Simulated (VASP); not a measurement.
Calculation: HSE06 screened hybrid, VASP's PBE PAW potentials (set 64) (plane waves; VASP).

Input for VASP

**KPOINTS**
```
kpoints
0
gamma
 1 1 1
```

**INCAR**
```
# general
SYSTEM   = In31P31
PREC     = Normal
ENCUT    = 400
LREAL    = Auto
LASPH    = T
ISYM     = 0
NELECT   = 249.0

# electronic loop
EDIFF    = 1E-5   # SCF stop (eV)
NELM     = 50
NELMIN   = 4
ALGO     = Normal   # blocked Davidson
LMAXMIX  = 4

# smearing
ISMEAR   = 0   # Gaussian
SIGMA    = 0.05   # width (eV)

# functional
GGA      = PE   # PBE
LHFCALC  = T
AEXX     = 0.25
HFSCREEN = 0.2   # 1/Angstrom
PRECFOCK = Fast

# spin
ISPIN    = 2
MAGMOM   = 62*0.0484
NUPDOWN  = 3

# ions
ISIF     = 0

# output
LWAVE    = F
LCHARG   = F
LORBIT   = 10
```

File POSCAR:
```
In31P31
11.9995220
  0.9999999778   0.0000000000   0.0000000000
  0.0000000000   0.9999999778   0.0000000000
  0.0000000000   0.0000000000   0.9999999778
In P
31 31
Cart
  0.4992710674   0.0010824637   0.0009955366
  0.7498561128   0.2500320253   0.9982654116
  0.7500023389   0.9982663496   0.2497993914
  0.0004899874   0.9994613376   0.9992468396
  0.2521244382   0.2508314343   0.0016645686
  0.4996591009   0.5003324132   0.9993682990
  0.7491940733   0.7479172694   0.0016972607
  0.2521614833   0.0017235969   0.2508321225
  0.5102012565   0.2551444193   0.2551452410
  0.7448298356   0.4898000854   0.2551609472
  0.4997378863   0.9993141595   0.5002326048
  0.7448285789   0.2551761861   0.4897599256
  0.7491598924   0.0017115417   0.7478165119
  0.9990158829   0.5006759973   0.0009039467
  0.2503006993   0.7496445935   0.0000700430
  0.0017662167   0.2498662556   0.2496703245
  0.2538711613   0.5016653424   0.2554124678
  0.4983324576   0.7459554319   0.2551058745
  0.9989983991   0.0011396239   0.5004811197
  0.2541590562   0.2556918902   0.5017632307
  0.7445567967   0.7462367290   0.5014514234
  0.2503584257   0.0005064585   0.7496389301
  0.4980227481   0.2556883530   0.7456127103
  0.7444400013   0.5015258800   0.7461183068
  0.9982735290   0.7479637373   0.2507526222
  0.0007006546   0.5002667189   0.5001627591
  0.2521333096   0.7477444473   0.4988162117
  0.9983045453   0.2508289102   0.7478993147
  0.2525078412   0.4984135294   0.7472523734
  0.5010301066   0.7477326924   0.7478866084
  0.9996681925   0.7496367674   0.7495735653
  0.6265186141   0.1257428034   0.1256472091
  0.8743638426   0.3733799367   0.1256076389
  0.8743060371   0.1257227405   0.3732578166
  0.1260620460   0.1247686559   0.1247258574
  0.3788861184   0.3755987854   0.1293171079
  0.6244216899   0.6211247769   0.1291666649
  0.8751574196   0.8740530598   0.1248162802
  0.3788604710   0.1293222481   0.3755925638
  0.8707149184   0.6211762372   0.3754806496
  0.6244037980   0.1292773512   0.6211300993
  0.8707316950   0.3755399589   0.6210737546
  0.8749688753   0.1249879861   0.8739136359
  0.1259591186   0.6245432759   0.1267412674
  0.3754144738   0.8740476485   0.1266460104
  0.1256983126   0.3750813816   0.3751728712
  0.3802759176   0.6197207122   0.3834910487
  0.6245697995   0.8743156900   0.3749850356
  0.1259598095   0.1269394447   0.6242981244
  0.3813428327   0.3843036964   0.6185912614
  0.6164634815   0.6197688173   0.6197222384
  0.8732594577   0.8741846524   0.6243202722
  0.3756457002   0.1268801105   0.8740109919
  0.6245102392   0.3751884481   0.8743300935
  0.8731255573   0.6244560186   0.8740919076
  0.1243942833   0.8756718556   0.3750985837
  0.1249012210   0.6253293176   0.6255932758
  0.3744666748   0.8751395816   0.6255874149
  0.1244177430   0.3752447215   0.8755018373
  0.3741538477   0.6253504771   0.8751027633
  0.6247412905   0.8756593717   0.8757178328
  0.1251619297   0.8748839287   0.8744957287
```

POTCAR, in this order: In P (PBE.64 set). Program: vasp_gam. Read from the step before: WAVECAR.

Output

**OSZICAR**
```
       N       E                     dE             d eps       ncg     rms          rms(c)
DAV:   1    -0.296947667124E+03   -0.29695E+03   -0.14566E+01   632   0.700E+00    0.120E+01
DAV:   2    -0.297135341004E+03   -0.18767E+00   -0.85954E-01   716   0.145E+00    0.814E+00
DAV:   3    -0.297104641097E+03    0.30700E-01   -0.83522E-02   740   0.498E-01    0.478E+00
DAV:   4    -0.297089798805E+03    0.14842E-01   -0.27518E-02   722   0.270E-01    0.264E+00
DAV:   5    -0.297083733911E+03    0.60649E-02   -0.47394E-03   712   0.111E-01    0.143E+00
DAV:   6    -0.297081308429E+03    0.24255E-02   -0.13298E-03   776   0.598E-02    0.766E-01
DAV:   7    -0.297080460620E+03    0.84781E-03   -0.52170E-04   700   0.386E-02    0.401E-01
DAV:   8    -0.297080174845E+03    0.28577E-03   -0.18160E-04   752   0.239E-02    0.204E-01
DAV:   9    -0.297080085150E+03    0.89696E-04   -0.78501E-05   716   0.157E-02    0.100E-01
DAV:  10    -0.297080061072E+03    0.24077E-04   -0.27550E-05   520   0.940E-03    0.504E-02
DAV:  11    -0.297080055964E+03    0.51080E-05   -0.11726E-05   396   0.634E-03
   1 F= -.29708006E+03 E0= -.29708006E+03  d E =-.577825E-14  mag=     3.0000
```

File OUTCAR:
```
------------------------ aborting loop because EDIFF is reached ----------------------------------------
  volume of cell :     1727.79
      direct lattice vectors                 reciprocal lattice vectors
    11.999521733  0.000000000  0.000000000     0.083336655  0.000000000  0.000000000
     0.000000000 11.999521733  0.000000000     0.000000000  0.083336655  0.000000000
     0.000000000  0.000000000 11.999521733     0.000000000  0.000000000  0.083336655
  FREE ENERGIE OF THE ION-ELECTRON SYSTEM (eV)
  ---------------------------------------------------
  free  energy   TOTEN  =      -297.0800559645 eV

  energy  without entropy=     -297.0800559645  energy(sigma->0) =     -297.08005596

  exchange ACFDT corr.  =         0.00000000  see jH, gK, PRB 81, 115126

 total charge

# of ion       s       p       d       tot
------------------------------------------
    1        1.189   1.388   0.229   2.807
    2        1.189   1.421   0.237   2.848
    3        1.189   1.421   0.237   2.848
    4        1.189   1.406   0.233   2.828
    5        1.186   1.387   0.227   2.800
    6        1.190   1.421   0.236   2.847
    7        1.186   1.388   0.228   2.802
    8        1.186   1.388   0.228   2.801
    9        1.214   1.185   0.170   2.569
   10        1.214   1.184   0.169   2.567
   11        1.190   1.420   0.235   2.845
   12        1.214   1.184   0.169   2.567
   13        1.186   1.387   0.227   2.800
   14        1.189   1.387   0.229   2.805
   15        1.188   1.415   0.235   2.837
   16        1.189   1.421   0.237   2.848
   17        1.192   1.401   0.231   2.823
   18        1.192   1.401   0.231   2.823
   19        1.189   1.388   0.229   2.806
   20        1.192   1.399   0.231   2.821
   21        1.191   1.399   0.230   2.821
   22        1.188   1.414   0.235   2.837
   23        1.192   1.399   0.231   2.821
   24        1.191   1.399   0.231   2.821
   25        1.186   1.388   0.228   2.801
   26        1.190   1.420   0.235   2.845
   27        1.184   1.411   0.231   2.826
   28        1.186   1.388   0.228   2.801
   29        1.184   1.410   0.231   2.826
   30        1.184   1.411   0.231   2.826
   31        1.188   1.413   0.234   2.835
   32        1.033   1.476   0.000   2.508
   33        1.033   1.475   0.000   2.508
   34        1.033   1.475   0.000   2.508
   35        1.031   1.481   0.000   2.512
   36        1.035   1.465   0.000   2.500
   37        1.035   1.465   0.000   2.500
   38        1.031   1.481   0.000   2.512
   39        1.035   1.465   0.000   2.500
   40        1.035   1.465   0.000   2.500
   41        1.035   1.465   0.000   2.500
   42        1.035   1.465   0.000   2.500
   43        1.031   1.481   0.000   2.512
   44        1.034   1.470   0.000   2.504
   45        1.034   1.470   0.000   2.504
   46        1.035   1.482   0.000   2.517
   47        1.065   1.397   0.000   2.461
   48        1.035   1.482   0.000   2.517
   49        1.034   1.470   0.000   2.504
   50        1.065   1.396   0.000   2.461
   51        1.065   1.397   0.000   2.461
   52        1.034   1.469   0.000   2.504
   53        1.034   1.470   0.000   2.504
   54        1.035   1.482   0.000   2.517
   55        1.034   1.470   0.000   2.504
   56        1.038   1.461   0.000   2.499
   57        1.030   1.483   0.000   2.513
   58        1.030   1.483   0.000   2.513
   59        1.038   1.460   0.000   2.498
   60        1.030   1.483   0.000   2.513
   61        1.038   1.460   0.000   2.498
   62        1.035   1.479   0.000   2.513
--------------------------------------------------
tot         69.059  88.265   6.993 164.317

 magnetization (x)

# of ion       s       p       d       tot
------------------------------------------
    1       -0.002   0.010   0.005   0.012
    2        0.021   0.001  -0.000   0.022
    3        0.021   0.001  -0.000   0.022
    4        0.018  -0.001   0.000   0.018
    5        0.003  -0.002   0.001   0.002
    6        0.024   0.001  -0.001   0.024
    7        0.003  -0.002   0.001   0.002
    8        0.003  -0.002   0.001   0.002
    9        0.002   0.019   0.000   0.020
   10        0.002   0.019   0.000   0.021
   11        0.024   0.001  -0.001   0.024
   12        0.002   0.019   0.000   0.021
   13        0.003  -0.002   0.001   0.002
   14       -0.002   0.010   0.005   0.012
   15        0.015  -0.003   0.001   0.013
   16        0.021   0.001  -0.000   0.022
   17        0.015   0.012   0.008   0.035
   18        0.015   0.013   0.008   0.036
   19       -0.002   0.010   0.005   0.012
   20        0.015   0.013   0.008   0.036
   21        0.015   0.013   0.008   0.036
   22        0.016  -0.003   0.001   0.013
   23        0.015   0.013   0.008   0.036
...
```
(Selected blocks of OUTCAR.)

The cell is charged, with a uniform compensating background. The supercell is sampled at Γ alone, which is coarse: total energies, pressure and levels can be off, energies of defects by several tenths of an eV.

The cell is a supercell with a defect, built from InP (zinc blende): vac_In-vac_P (a vacancy pair), charge -1. The total moment is held at 3 μB (NUPDOWN), a high-spin state: the highest filled spin-up level (3.84 eV) lies above the lowest empty spin-down level (3.24 eV), so the energy shouldn't be taken as the defect's ground state. The cell's shape comes from a PBE relaxation.
